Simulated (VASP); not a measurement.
Given:

```
Sn
1.0
    0.00000     3.34498     3.34498
    3.34498     0.00000     3.34498
    3.34498     3.34498     0.00000
Sn
2
Direct
  0.00000   0.00000   0.00000
  0.25000   0.25000   0.25000
```

Method: PBE GGA with D4 dispersion, VASP's PBE PAW potentials (set 64) (plane waves; VASP). Run with 520 eV cut-off, 10×10×10 Γ-centred mesh, first-order Methfessel-Paxton smearing of 0.10 eV, potentials Sn_d.

Unless said otherwise, spin-orbit coupling is left out, though it shifts the bands of the heavy elements here.

Problem. Predict the energy per atom (σ→0), pressure, band gap (on the k-mesh) with the smallest direct gap where there is one.

Solution. 
```
Quantity                                                     Value
------------------------  ----------------------------------------
band gap (on the k-mesh)  none (metal, semimetal or under 0.01 eV)
energy per atom (σ→0)                               -4.151 eV/atom
pressure                                                 -1.99 GPa
```

The absolute energy has meaning only against runs of the same code, potentials and settings.

The compound is Sn in the diamond structure, grey tin, stable below 13 °C. This cell is one point of a volume scan, at 1.06 of the reference volume.
